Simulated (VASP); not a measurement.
Computed with PBEsol GGA, VASP's PBE PAW potentials (set 64) (plane waves; VASP).

VASP input:

### KPOINTS
```
k-points along high-symmetry lines
8
Line-mode
Reciprocal
  0.000000   0.000000   0.000000 ! GAMMA
 -0.500000   0.500000   0.000000 ! Y

 -0.500000   0.500000   0.000000 ! Y
 -0.275003   0.724997   0.000000 ! C_0

  0.275003   0.275003   0.000000 ! SIGMA_0
  0.000000   0.000000   0.000000 ! GAMMA

  0.000000   0.000000   0.000000 ! GAMMA
  0.000000   0.000000   0.500000 ! Z

  0.000000   0.000000   0.500000 ! Z
  0.275003   0.275003   0.500000 ! A_0

 -0.275003   0.724997   0.500000 ! E_0
 -0.500000   0.500000   0.500000 ! T

 -0.500000   0.500000   0.500000 ! T
 -0.500000   0.500000   0.000000 ! Y

  0.000000   0.000000   0.000000 ! GAMMA
  0.000000   0.500000   0.000000 ! S

  0.000000   0.500000   0.000000 ! S
  0.000000   0.500000   0.500000 ! R

  0.000000   0.500000   0.500000 ! R
  0.000000   0.000000   0.500000 ! Z

  0.000000   0.000000   0.500000 ! Z
 -0.500000   0.500000   0.500000 ! T
```

POSCAR:
```
Sb
1
    2.1635545336    -6.0105578479     0.0000000000
    2.1635545336     6.0105578479    -0.0000000000
    0.0000000000     0.0000000000     4.5701399058
Sb
4
Direct
  0.3809968752   0.6190031248   0.5361310696
  0.6190031248   0.3809968752   0.4638689304
  0.8809968752   0.1190031248   0.9638689304
  0.1190031248   0.8809968752   0.0361310696
```

INCAR:
```
ALGO = Normal
EDIFF = 1E-7
ENCUT = 400
GGA = PS
ICHARG = 11
ISMEAR = 0
LASPH = .True.
LCHARG = .False.
LMAXMIX = 4
LORBIT = 11
LREAL = .False.
LWAVE = .False.
NELM = 100
PREC = Accurate
SIGMA = 0.05
SYSTEM = Sb
```

POTCAR, in this order: Sb (PBE.64 set). Program: vasp_std. Read from the step before: CHGCAR.

The resulting files:

### OSZICAR
```
       N       E                     dE             d eps       ncg     rms          rms(c)
DAV:   1     0.772544669672E+02    0.77254E+02   -0.58593E+03  2464   0.906E+02
DAV:   2    -0.112601993132E+02   -0.88515E+02   -0.86198E+02  3176   0.161E+02
DAV:   3    -0.162942525936E+02   -0.50341E+01   -0.49621E+01  3096   0.419E+01
DAV:   4    -0.163704010199E+02   -0.76148E-01   -0.75777E-01  3012   0.553E+00
DAV:   5    -0.163714358167E+02   -0.10348E-02   -0.10346E-02  3154   0.718E-01
DAV:   6    -0.163714604962E+02   -0.24680E-04   -0.24679E-04  3028   0.975E-02
DAV:   7    -0.163714612544E+02   -0.75820E-06   -0.75838E-06  3158   0.161E-02
DAV:   8    -0.163714612829E+02   -0.28539E-07   -0.28356E-07  2712   0.280E-03
   1 F= -.16371461E+02 E0= -.16370237E+02  d E =-.244888E-02
```

OUTCAR:
```
 val. band max:        6.7509828995   @ k =  -0.5000   0.5000   0.2857

 cond. band min:       6.7687599661   @ k =  -0.3571   0.3571   0.0000



 k-point     1 :       0.0000    0.0000    0.0000
  band No.  band energies     occupation
      1      -5.4814      2.00000
      2      -2.8613      2.00000
      3      -0.4083      2.00000
      4       1.6233      2.00000
      5       1.9159      2.00000
      6       3.3672      2.00000
      7       4.1523      2.00000
      8       4.6744      2.00000
      9       5.4759      2.00000
     10       6.4603      2.00000
     11       9.1316      0.00000
     12       9.5129      0.00000
     13       9.8940      0.00000
     14      10.5525      0.00000

 k-point     2 :      -0.0714    0.0714    0.0000
  band No.  band energies     occupation
      1      -5.4643      2.00000
      2      -2.9195      2.00000
      3      -0.4048      2.00000
      4       1.7164      2.00000
      5       1.9051      2.00000
      6       3.3945      2.00000
      7       4.0805      2.00000
      8       4.7634      2.00000
      9       5.4268      2.00000
     10       6.4823      2.00000
     11       9.0266      0.00000
     12       9.6104      0.00000
     13       9.8043      0.00000
     14      10.4852      0.00000

 k-point     3 :      -0.1429    0.1429    0.0000
  band No.  band energies     occupation
      1      -5.4134      2.00000
      2      -3.0786      2.00000
      3      -0.3950      2.00000
      4       1.8749      2.00000
      5       1.9766      2.00000
      6       3.4785      2.00000
      7       3.9414      2.00000
      8       4.9515      2.00000
      9       5.2898      2.00000
     10       6.5425      2.00000
     11       8.8689      0.00000
     12       9.4796      0.00000
     13       9.7320      0.00000
     14      10.3476      0.00000

 k-point     4 :      -0.2143    0.2143    0.0000
  band No.  band energies     occupation
      1      -5.3309      2.00000
...
```

This cell comes out as a metal: band 11 is filled at some k-points and empty at others. The lines "val. band max" and "cond. band min" only give the levels next to the Fermi level, not the edges of a gap.

The density is held fixed in this step, so its total energy and stress have no physical meaning. Without a dispersion term in the relaxation, distances and binding between the weakly bound layers, chains or molecules are unreliable, and so is what depends on them. Unless said otherwise, spin-orbit coupling is left out, though it shifts the bands of the heavy elements here.

The structure was generated: Sb was put into the black-P type (Cmce), which need not be its known phase. It was relaxed first, which changed the volume by -20 %.
